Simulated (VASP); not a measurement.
The input files of a VASP run:

File KPOINTS:
```
Automatic mesh
0
Gamma
8 8 6
0 0 0
```

### POSCAR
```
ZnO
1
    1.6513021527    -2.8459101310     0.0000000000
    1.6513021527     2.8459101310     0.0000000000
    0.0000000000     0.0000000000     5.3069657185
Zn O
2 2
Direct
  0.6666670000   0.3333330000   0.5014449355
  0.3333330000   0.6666670000   0.0014449355
  0.6666670000   0.3333330000   0.8805550645
  0.3333330000   0.6666670000   0.3805550645
```

### INCAR
```
! general
SYSTEM  = ZnO
PREC    = Accurate
ENCUT   = 600
LREAL   = .False.   ! projection in real space or not
LASPH   = .True.

! electronic loop
EDIFF   = 1E-7   ! SCF stop (eV)
NELM    = 100   ! most electronic steps
ALGO    = Normal   ! blocked Davidson
LMAXMIX = 4

! smearing
ISMEAR  = 0   ! Gaussian
SIGMA   = 0.05

! functional
GGA     = PE   ! PBE

! ions
ISIF    = 2   ! forces and stress, cell fixed

! output
LWAVE   = .False.
LCHARG  = .False.
```

POTCAR, in this order: Zn O (PBE.64 set). Program: vasp_std.

Q: Write an equivalent input for the unnamed code.

A: One equivalent input (not run):
Unnamed-code input:
```yaml
crystal:
  lattice:
    - [1.6513022, -2.8459101, 0.0000000]
    - [1.6513022, 2.8459101, 0.0000000]
    - [0.0000000, 0.0000000, 5.3069657]
  atoms:
    - { symbol: Zn, position: [0.6666670, 0.3333330, 0.5014449] }
    - { symbol: Zn, position: [0.3333330, 0.6666670, 0.0014449] }
    - { symbol: O, position: [0.6666670, 0.3333330, 0.8805551] }
    - { symbol: O, position: [0.3333330, 0.6666670, 0.3805551] }
kpoints:
  mp_grid: { grid: [8, 8, 6] }
hamiltonian:
  xc: pbe
  pseudopotentials: { kind: paw }
scf:
  occupations: { method: gaussian, width: 0.05 }
  max_iter: 100
output: { forces: true, stress: true, eigenvalues: true }
```
Limits of the translation: each code has its own PAW files, so the cut-off isn't converted (ENCUT is set for VASP's; basis.ecutwfc is left out, and the unnamed code then takes the one that its files recommend); the unnamed code stops its SCF on the density residual and VASP on the energy change (EDIFF).

The compound is ZnO in the wurtzite structure. This cell was strained or had an atom moved on purpose.
